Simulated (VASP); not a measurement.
Consider the following.

```
CELL_PARAMETERS angstrom
      0.00000     3.09633     3.09633
      3.09633     0.00000     3.09633
      3.09633     3.09633     0.00000
ATOMIC_POSITIONS crystal
  Hg 0.99753 0.00245 0.99901
  Se 0.75247 0.74755 0.75099
```

Level of theory: PBE GGA, VASP's PBE PAW potentials (set 64) (plane waves; VASP). Settings: 300 eV cut-off, 6×6×6 Γ-centred mesh, Gaussian smearing of 0.10 eV, potentials Hg Se.

Unless said otherwise, spin-orbit coupling is left out, though it shifts the bands of the heavy elements here.

Task: Estimate the energy per atom (σ→0), pressure, band gap (on the k-mesh) with the smallest direct gap where there is one.

Result: 
```json
{
 "band gap (on the k-mesh)": "none (metal, semimetal or under 0.01 eV)",
 "energy per atom (σ→0)": "-2.033 eV/atom",
 "pressure": "14.9 kbar"
}
```

The absolute energy has meaning only against runs of the same code, potentials and settings.

The structure comes from a computed database's HgSe entry; how it stands against other phases isn't given here. The cell was not relaxed at this level, atoms are displaced from their ideal sites.
